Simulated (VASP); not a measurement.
# NbW (Fm-3m) in VASP: single point with PBE

Aim: the single point of NbW with PBE.

All numbers are computed with VASP 6.6.1; they aren't measurements. Logs are shortened: lines on timing, memory, paths and dates and some standing lists are left out, and cuts for length are marked.

## 1. The cell of the first run

The structure is cubic, space group Fm-3m (No. 225). The conventional cell has a = 5.347 Å, b = 5.347 Å, c = 5.347 Å, α = 90.00°, β = 90.00°, γ = 90.00°. Nb (site symmetry m-3m) has 6 W at 2.67 Å within 3.5 Å. W (site symmetry m-3m) has 6 Nb at 2.67 Å within 3.5 Å.

## 2. Single point, PBE

The input, INCAR:

```
  PREC = Accurate
  ENCUT = 500
  EDIFF = 1E-6
  ISMEAR = -1
  SIGMA = 0.05
  LREAL = F
  LASPH = T
  NELM = 120
  ALGO = Normal
  ISIF = 2
  LWAVE = F
  LCHARG = F
  GGA = PE
  NBANDS = 20
  GGA_COMPAT = F
```

The input, KPOINTS:

```
regular mesh
0
Gamma
  9 9 9
```

The input, POSCAR:

```
NbW
1.0
    0.0000000000      2.6732835600      2.6732835600
    2.6732835600      0.0000000000      2.6732835600
    2.6732835600      2.6732835600      0.0000000000
Nb W
1 1
Direct
    0.0000000000      0.0000000000      0.0000000000
    0.5000000000      0.5000000000      0.5000000000
```

Potentials or basis: VASP PAW PBE potentials, release 64 (Nb_sv, W_sv).

Command:

```
$ cat potpaw_PBE.64/Nb_sv/POTCAR potpaw_PBE.64/W_sv/POTCAR > POTCAR
$ mpirun -np 1 vasp_std > vasp.out
```

OUTCAR:

```text
PREC = Accurate
   ENCUT = 500
   EDIFF = 1E-6
   ISMEAR = -1
   LREAL = F
   LASPH = T
   NELM = 120
   ISIF = 2
   GGA = PE

 ion  position               nearest neighbor table
   1  0.000  0.000  0.000-   2 2.67   2 2.67   2 2.67   2 2.67   2 2.67   2 2.67
   2  0.500  0.500  0.500-   1 2.67   1 2.67   1 2.67   1 2.67   1 2.67   1 2.67

  LATTYP: Found a face centered cubic cell.
 ALAT       =     5.3465671200

  Lattice vectors:

 A1 = (   0.0000000000,   2.6732835600,   2.6732835600)
 A2 = (   2.6732835600,   0.0000000000,   2.6732835600)
 A3 = (   2.6732835600,   2.6732835600,   0.0000000000)

Analysis of symmetry for initial positions (statically):
=====================================================================
 Subroutine PRICEL returns:
 Original cell was already a primitive cell.

 Routine SETGRP: Setting up the symmetry group for a
 face centered cubic supercell.

 Subroutine GETGRP returns: Found 48 space group operations
 (whereof 48 operations were pure point group operations)
 out of a pool of 48 trial point group operations.

The static configuration has the point symmetry O_h .

Analysis of symmetry for dynamics (positions and initial velocities):
=====================================================================
 Subroutine PRICEL returns:
 Original cell was already a primitive cell.

 Routine SETGRP: Setting up the symmetry group for a
 face centered cubic supercell.

 Subroutine GETGRP returns: Found 48 space group operations
 (whereof 48 operations were pure point group operations)
 out of a pool of 48 trial point group operations.

The dynamic configuration has the point symmetry O_h .

 Subroutine INISYM returns: Found 48 space group operations
 (whereof 48 operations are pure point group operations),
 and found     1 'primitive' translations

----------------------------------------------------------------------------------------

                                     Primitive cell

  volume of cell :      38.2089

  direct lattice vectors                    reciprocal lattice vectors
     0.000000000  2.673283560  2.673283560    -0.187035901  0.187035901  0.187035901
     2.673283560  0.000000000  2.673283560     0.187035901 -0.187035901  0.187035901
     2.673283560  2.673283560  0.000000000     0.187035901  0.187035901 -0.187035901

  length of vectors
     3.780593867  3.780593867  3.780593867     0.323955684  0.323955684  0.323955684

  position of ions in fractional coordinates (direct lattice)
     0.000000000  0.000000000  0.000000000
     0.500000000  0.500000000  0.500000000

  ion indices of the primitive-cell ions
   primitive index   ion index
                 1           1
                 2           2

----------------------------------------------------------------------------------------

 KPOINTS: regular mesh

Automatic generation of k-mesh.
 Grid dimensions read from file:
 generate k-points for:    9    9    9

 Generating k-lattice:

  Cartesian coordinates                     Fractional coordinates (reciprocal lattice)
    -0.020781767  0.020781767  0.020781767     0.111111111  0.000000000  0.000000000
     0.020781767 -0.020781767  0.020781767     0.000000000  0.111111111  0.000000000
     0.020781767  0.020781767 -0.020781767     0.000000000  0.000000000  0.111111111

  Length of vectors
     0.035995076  0.035995076  0.035995076

  Shift w.r.t. Gamma in fractional coordinates (k-lattice)
     0.000000000  0.000000000  0.000000000

 Subroutine IBZKPT returns following result:
 ===========================================

 Found     35 irreducible k-points:

 Following reciprocal coordinates:
            Coordinates               Weight
  0.000000  0.000000  0.000000      1.000000
  0.111111  0.000000  0.000000      8.000000
  0.222222  0.000000  0.000000      8.000000
  0.333333  0.000000  0.000000      8.000000
  0.444444  0.000000  0.000000      8.000000
  0.111111  0.111111  0.000000      6.000000
[... 16 lines left out ...]
 -0.333333  0.333333  0.000000     12.000000
  0.444444  0.444444  0.000000      6.000000
 [... further k-points ...]
   k-points           NKPTS =     35   k-points in BZ     NKDIM =     35   number of bands    NBANDS=     20
   number of dos      NEDOS =    301   number of ions     NIONS =      2
   total plane-waves  NPLWV =  21952
   dimension x,y,z NGX =    28 NGY =   28 NGZ =   28
   dimension x,y,z NGXF=    56 NGYF=   56 NGZF=   56
   ions per type =               1   1
   NGX,Y,Z   is equivalent  to a cutoff of  12.31, 12.31, 12.31 a.u.
   NGXF,Y,Z  is equivalent  to a cutoff of  24.63, 24.63, 24.63 a.u.
 SYSTEM =  unknown system
   PREC   = accura    normal or accurate (medium, high low for compatibility)
   ISTART =      0    job   : 0-new  1-cont  2-samecut
   ICHARG =      2    charge: 1-file 2-atom 10-const
   ISPIN  =      1    spin polarized calculation?
   LNONCOLLINEAR =      F non collinear calculations
   LSORBIT =      F    spin-orbit coupling
   LASPH  =      T    aspherical Exc in radial PAW
   ENCUT  =  500.0 eV  36.75 Ry    6.06 a.u.   6.89  6.89  6.89*2*pi/ulx,y,z
   NELM   =    120;   NELMIN=  2; NELMDL= -5     # of ELM steps
   EDIFF  = 0.1E-05   stopping-criterion for ELM
   LREAL  =      F    real-space projection
[... 7 lines left out ...]
   TEBEG  =    0.0;   TEEND  =   0.0 temperature during run
   PSTRESS=    0.0 pullay stress
   NELECT =      27.0000    total number of electrons
   NUPDOWN=      -1.0000    fix difference up-down
   EMIN   =  10.00;   EMAX   =-10.00  energy-range for DOS
   EFERMI =   0.00;   METHOD = LEGACY
   ISMEAR =    -1;   SIGMA  =   0.05  broadening in eV -4-tet -1-fermi 0-gaus
   EFERMI_NEDOS =   21; number of points for ismear=-14 and -15
   IALGO  =     38    algorithm
   IMIX   =      4    mixing-type and parameters
     AMIX     =   0.40;   BMIX     =  1.00
     AMIX_MAG =   1.60;   BMIX_MAG =  1.00
  volume/ion in A,a.u.               =      19.10       128.92
  Fermi-wavevector in a.u.,A,eV,Ry     =   1.458169  2.755539 28.929463  2.126256
  Thomas-Fermi vector in A             =   2.574885
   LORBIT       =      0    0 simple, 1 ext, 2 COOP (PROOUT), +10 PAW based schemes
   GGA     = PE    functional components
   LHFCALC =     F    Hartree Fock is set to
   AEXX    =    0.0000 exact exchange contribution
   IVDW    =     0    specifies the selected vdW correction
   LEPSILON=     F    determine dielectric tensor
   LRPA    =     F    only Hartree local field effects (RPA)
 non-spin polarized calculation
  energy-cutoff  :      500.00
  volume of cell :       38.21
 maximum number of plane-waves:       984
   NGX = 13   NGY = 13   NGZ = 13

 number of electron      27.0000001 magnetization

 Free energy of the ion-electron system (eV)
  ---------------------------------------------------
  ext. energy  EPLUGINS =         0.00000000
  ---------------------------------------------------
  free energy    TOTEN  =       -20.81702947 eV

  energy without entropy =      -20.80779493  energy(sigma->0) =      -20.81241220

 E-fermi :   9.5479     XC(G=0): -12.2762

 val. band max:        9.5105942158   @ k =   0.3333   0.3333   0.0000
 cond. band min:       9.5535712529   @ k =   0.4444   0.4444   0.0000
 fundamental gap:      0.0429770371
 Fermi energy:         9.5479275275

 k-point     1 :       0.0000    0.0000    0.0000
  band No.  band energies     occupation
      1     -64.0942      2.00000
      2     -44.9928      2.00000
      3     -28.3500      2.00000
      4     -28.3500      2.00000
      5     -28.3500      2.00000
      6     -21.0245      2.00000
[... 12 lines left out ...]
     19      17.2136      0.00000
     20      17.2136      0.00000

 k-point     2 :       0.1111    0.0000    0.0000
  band No.  band energies     occupation
      1     -64.0939      2.00000
      2     -44.9926      2.00000
      3     -28.3518      2.00000
      4     -28.3490      2.00000
      5     -28.3490      2.00000
      6     -21.0452      2.00000
[... 12 lines left out ...]
     19      16.2384      0.00000
     20      17.5277      0.00000

 k-point     3 :       0.2222    0.0000    0.0000
  band No.  band energies     occupation
      1     -64.0932      2.00000
      2     -44.9923      2.00000
      3     -28.3565      2.00000
      4     -28.3465      2.00000
      5     -28.3465      2.00000
      6     -21.0974      2.00000
[... 12 lines left out ...]
     19      14.4459      0.00000
     20      17.6104      0.00000

 k-point     4 :       0.3333    0.0000    0.0000
  band No.  band energies     occupation
      1     -64.0925      2.00000
      2     -44.9919      2.00000
      3     -28.3618      2.00000
      4     -28.3436      2.00000
      5     -28.3436      2.00000
      6     -21.1558      2.00000
[... 12 lines left out ...]
     19      12.6872      0.00000
     20      15.0576      0.00000

 k-point     5 :       0.4444    0.0000    0.0000
  band No.  band energies     occupation
      1     -64.0920      2.00000
      2     -44.9916      2.00000
      3     -28.3653      2.00000
      4     -28.3417      2.00000
      5     -28.3417      2.00000
      6     -21.1934      2.00000
[... 12 lines left out ...]
     19      11.4763      0.00000
     20      13.2010      0.00000

 k-point     6 :       0.1111    0.1111    0.0000
  band No.  band energies     occupation
      1     -64.0938      2.00000
      2     -44.9925      2.00000
      3     -28.3544      2.00000
      4     -28.3544      2.00000
      5     -28.3432      2.00000
      6     -21.0686      2.00000
[... 12 lines left out ...]
     19      17.1835      0.00000
     20      17.6889      0.00000

 k-point     7 :       0.2222    0.1111    0.0000
  band No.  band energies     occupation
      1     -64.0933      2.00000
      2     -44.9920      2.00000
      3     -28.3595      2.00000
      4     -28.3569      2.00000
      5     -28.3414      2.00000
      6     -21.1091      2.00000
[... 12 lines left out ...]
     19      16.1056      0.00000
     20      18.6123      0.00000
[... 277 lines left out ...]
 k-point    20 :       0.3333    0.3333    0.0000
  band No.  band energies     occupation
      1     -64.0919      2.00000
      2     -44.9879      2.00000
      3     -28.3881      2.00000
      4     -28.3793      2.00000
      5     -28.3793      2.00000
      6     -21.1255      2.00000
[... 12 lines left out ...]
     19      17.0257      0.00000
     20      17.4669      0.00000

 k-point    21 :       0.4444    0.3333    0.0000
  band No.  band energies     occupation
      1     -64.0915      2.00000
      2     -44.9866      2.00000
      3     -28.4124      2.00000
      4     -28.3822      2.00000
      5     -28.3805      2.00000
      6     -21.1002      2.00000
[... 12 lines left out ...]
     19      15.0698      0.00000
     20      15.7751      0.00000

 k-point    22 :      -0.4444    0.3333    0.0000
  band No.  band energies     occupation
      1     -64.0913      2.00000
      2     -44.9865      2.00000
      3     -28.4235      2.00000
      4     -28.3791      2.00000
      5     -28.3724      2.00000
      6     -21.0963      2.00000
[... 12 lines left out ...]
     19      13.6312      0.00000
     20      14.0080      0.00000

 k-point    23 :      -0.3333    0.3333    0.0000
  band No.  band energies     occupation
      1     -64.0913      2.00000
      2     -44.9876      2.00000
      3     -28.4166      2.00000
      4     -28.3711      2.00000
      5     -28.3587      2.00000
      6     -21.1366      2.00000
[... 12 lines left out ...]
     19      12.9445      0.00000
     20      14.7691      0.00000

 k-point    24 :       0.4444    0.4444    0.0000
  band No.  band energies     occupation
      1     -64.0912      2.00000
      2     -44.9851      2.00000
      3     -28.4354      2.00000
      4     -28.3882      2.00000
      5     -28.3881      2.00000
      6     -21.0751      2.00000
[... 12 lines left out ...]
     19      15.3964      0.00000
     20      15.3964      0.00000

 [... further k-points ...]
[... 5 lines left out ...]
  --------------------------------------------------------------------------------------
  -------------------------------------------------------------------------------------
  Total        0.2725951      0.2725951      0.2725951      0.0000000     -0.0000000      0.0000000
  in kB       11.4304555     11.4304555     11.4304555      0.0000000     -0.0000000      0.0000000
  external PRESSURE =      11.4304555 kB  Pullay stress =       0.0000000 kB

 VOLUME and BASIS-vectors are now :
 -----------------------------------------------------------------------------
  energy-cutoff  :      500.00
  volume of cell :       38.21
      direct lattice vectors                 reciprocal lattice vectors
     0.000000000  2.673283560  2.673283560    -0.187035901  0.187035901  0.187035901
     2.673283560  0.000000000  2.673283560     0.187035901 -0.187035901  0.187035901
     2.673283560  2.673283560  0.000000000     0.187035901  0.187035901 -0.187035901

 POSITION                                       TOTAL-FORCE (eV/Angst)
 -----------------------------------------------------------------------------------
      0.00000      0.00000      0.00000        -0.000000     -0.000000     -0.000000
      2.67328      2.67328      2.67328         0.000000      0.000000      0.000000
 -----------------------------------------------------------------------------------
    total drift:                                0.000000      0.000000      0.000000

  FREE ENERGIE OF THE ION-ELECTRON SYSTEM (eV)
  ---------------------------------------------------
  free  energy   TOTEN  =       -20.8170294721 eV

  energy  without entropy=      -20.8077949317  energy(sigma->0) =      -20.81241220
```

Wall time 16 s (1 thread of AMD EPYC 9R45 (Zen 5), shared host); peak memory 0.14 GiB.

What came out:

```
Free energy : -20.8170 eV
Pressure    : 1.1 GPa
```

Caveat: spin-orbit coupling is left out, which moves the levels of the heavy elements.
